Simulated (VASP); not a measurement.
## ZnO (space group F-43m): computed properties

Method: PBEsol GGA, VASP's PBE PAW potentials (set 64) (plane waves; VASP).

For ZnO, the space group is F-43m (216) and the cell comes out as a = b = c = 4.559 Å, α = β = γ = 90.00°. The volume per atom is 11.84 Å³/atom and the band gap (over mesh and band path) is 0.58 eV. The smallest direct gap (over mesh and band path) is 0.58 eV, the Hill bulk modulus is 1450 kbar and the Hill shear modulus comes out as 40.0 GPa. The Poisson's ratio comes out as 0.374 and the band-edge character comes out as direct, Γ to Γ. The density comes out as 5.71 g/cm³. The optical Γ-point spectrum is 386 (×3) cm⁻¹ and the C11 comes out as 171 GPa. The C12 comes out as 132 GPa. The C44 comes out as 64.5 GPa.

ZnO is modelled in the cubic space group F-43m (No. 216), the zinc blende structure, Pearson symbol cF8. Lattice parameters: a = b = c = 4.5585 Å, α = β = γ = 90.00°. Zn on 4a has 4 O at 1.974 Å (tetrahedral). O on 4c is surrounded by 4 Zn at 1.974 Å (tetrahedral). (Neighbours: up to the widest gap in distance over summed covalent radii, below 1.35, at either atom; cation-cation and far metal-metal contacts left out.)
(The calculation used a cell of 2 atoms; values per cell refer to that cell.)

The structure comes from a computed database's ZnO entry (F-43m); how it stands against other phases isn't given here. The cell was not relaxed at this level.
